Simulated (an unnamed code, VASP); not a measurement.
Two plane-wave programs on LuBi

```
Lu Bi
1.0
     3.81941    0.00000    0.00000
     0.00000    3.81941    0.00000
     0.00000    0.00000    3.81941
Lu Bi
1 1
Direct
  0.00000 0.00000 0.00000
  0.50000 0.50000 0.50000
```

Alike in both runs: task single point; functional PBEsol; k mesh 4 × 4 × 4; occupations gaussian, width 0.2 eV; no spin polarisation.

|  | VASP | unnamed code |
| --- | --- | --- |
| version | VASP 6.6.1 | unnamed code |
| potentials or method | VASP PAW PBE potentials, release 64 (Lu, Bi_d) | plane waves |
| plane-wave cutoff (eV) | 600 | 420 |
| valence electrons in the cell | 40 | 40 |

|  | VASP | unnamed code | unnamed code less VASP |
| --- | --- | --- | --- |
| pressure (GPa) | -2.4 | -2.5 | -0.07 |

VASP's potentials were made for PBE, not for PBEsol.

The k mesh is coarse, so the values compare programs but aren't converged. Spin-orbit coupling is off throughout.

How long it took:

|  | VASP | unnamed code |
| --- | --- | --- |
| wall time | not given | 1.9 s |
| run on | 1 core | 4 threads |
| processor | Intel Xeon 8259CL | not recorded |
| launch command | `mpirun -np 1 vasp_std > vasp.out` | `dft run input.yaml --threads 4 --pin off --max-ram 3686MiB --backend cpu --events-out ev --progress --plain --runs-dir out` |

Each run was timed once on a host shared with other jobs, which can slow it. A run may also have computed things that aren't shown. The unnamed code was a development build. These times show the scale of the cost.
